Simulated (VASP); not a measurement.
Computed with r2SCAN meta-GGA with spin-orbit coupling, VASP's PBE PAW potentials (set 64) (plane waves; VASP 6.6.1).

Input for VASP

### INCAR
```
ALGO = Normal
EDIFF = 1E-6
ENCUT = 520
GGA_COMPAT = .FALSE.
ISMEAR = 0
LASPH = .TRUE.
LCHARG = .FALSE.
LMAXMIX = 4
LMIXTAU = .TRUE.
LREAL = .FALSE.
LSORBIT = .TRUE.
LWAVE = .FALSE.
MAGMOM = 0 0 0 0 0 0
METAGGA = R2SCAN
NELM = 100
PREC = Accurate
SIGMA = 0.05
SYSTEM = NbN
```

**KPOINTS_OPT**
```
k-points along high-symmetry lines
8
Line-mode
Reciprocal
  0.000000   0.000000   0.000000 ! GAMMA
  0.500000   0.000000   0.500000 ! X

  0.500000   0.000000   0.500000 ! X
  0.625000   0.250000   0.625000 ! U

  0.375000   0.375000   0.750000 ! K
  0.000000   0.000000   0.000000 ! GAMMA

  0.000000   0.000000   0.000000 ! GAMMA
  0.500000   0.500000   0.500000 ! L

  0.500000   0.500000   0.500000 ! L
  0.500000   0.250000   0.750000 ! W

  0.500000   0.250000   0.750000 ! W
  0.500000   0.000000   0.500000 ! X
```

File KPOINTS:
```
Regular mesh
0
G
  13 13 13
```

**POSCAR**
```
NbN
1
    0.0000000000     2.2053040391     2.2053040391
    2.2053040391    -0.0000000000     2.2053040391
    2.2053040391     2.2053040391     0.0000000000
Nb N
1 1
Direct
  0.0000000000   0.0000000000   0.0000000000
  0.5000000000   0.5000000000   0.5000000000
```

POTCAR, in this order: Nb_sv N (PBE.64 set). Program: vasp_ncl.

What does the run give for the energy per atom (σ→0), band gap (over mesh and band path)?

The energy per atom (σ→0) is -18.170 eV/atom and the band gap (over mesh and band path) comes out as none (metal, semimetal or under 0.01 eV).

**OSZICAR**
```
...
DAV:  18    -0.363411104656E+02   -0.70796E-05   -0.71227E-05  7718   0.798E-02    0.277E-02
DAV:  19    -0.363411120101E+02   -0.15445E-05   -0.34469E-06  4684   0.192E-02    0.226E-02
DAV:  20    -0.363411120680E+02   -0.57845E-07   -0.40727E-05  6516   0.608E-02    0.254E-02
DAV:  21    -0.363411147183E+02   -0.26503E-05   -0.34232E-06  5070   0.240E-02    0.226E-02
DAV:  22    -0.363411118584E+02    0.28599E-05   -0.83800E-06  6556   0.301E-02    0.327E-03
DAV:  23    -0.363411114865E+02    0.37188E-06   -0.32562E-07  2336   0.890E-03
   1 F= -.36341111E+02 E0= -.36340713E+02  d E =-.796782E-03  mag=    -0.0000     0.0000    -0.0000
       N       E                     dE             ncg
```

The compound is NbN in the rock salt structure, the cubic δ form, which competes with hexagonal ones. It was relaxed first. VASP warned that the highest band is occupied, so more bands are needed.
